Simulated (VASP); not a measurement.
An input for the unnamed code (written as the equivalent of a VASP run, and not itself run):

Unnamed-code input:
```yaml
crystal:
  lattice:
    - [3.3540250, 0.0000000, 0.0000000]
    - [-1.6770130, 2.9046710, 0.0000000]
    - [0.0000000, 0.0000000, 16.7926240]
  atoms:
    - { symbol: Pt, position: [-0.0113700, -0.0115100, 0.4990230] }
    - { symbol: S, position: [0.3486690, 0.6739820, 0.5843770] }
    - { symbol: S, position: [0.6627010, 0.3375280, 0.4166010] }
kpoints:
  mp_grid: { grid: [11, 11, 1] }
hamiltonian:
  xc: pbe
  pseudopotentials: { kind: paw }
scf:
  occupations: { method: fermi_dirac, width: 0.1 }
  max_iter: 100
output: { forces: true, stress: true, eigenvalues: true }
```

### Question
Translate this input to VASP (INCAR, KPOINTS, POSCAR, choice of POTCAR).

### Answer
Several could match; the one computed here: 
File KPOINTS:
```
Regular mesh
0
G
11 11 1
0 0 0
```

INCAR:
```
LMAXMIX = 6
ALGO = Normal   ! blocked Davidson
GGA = PE   ! PBE
PREC = Accurate
LASPH = .TRUE.   ! aspherical one-centre terms
LREAL = .FALSE.
ISMEAR = -1   ! Fermi-Dirac
LCHARG = .FALSE.
LWAVE = .FALSE.
SIGMA = 0.1
SYSTEM = PtS2
ENCUT = 300
ISIF = 2
EDIFF = 1E-6   ! SCF stop (eV)
NELM = 100   ! most electronic steps
```

POSCAR:
```
PtS2
3.3540250
  1.0000000000   0.0000000000   0.0000000000
 -0.5000001491   0.8660254470   0.0000000000
  0.0000000000   0.0000000000   5.0067080597
Pt S
1 2
Direct
 -0.0113700000  -0.0115100000   0.4990230000
  0.3486690000   0.6739820000   0.5843770000
  0.6627010000   0.3375280000   0.4166010000
```

POTCAR, in this order: Pt S (PBE.64 set). Program: vasp_std.

Limits of the translation: each code has its own PAW files, so the cut-off isn't converted (ENCUT is set for VASP's; basis.ecutwfc is left out, and the unnamed code then takes the one that its files recommend); the unnamed code stops its SCF on the density residual and VASP on the energy change (EDIFF).

The cell is a sheet with vacuum, built from a generated structure.
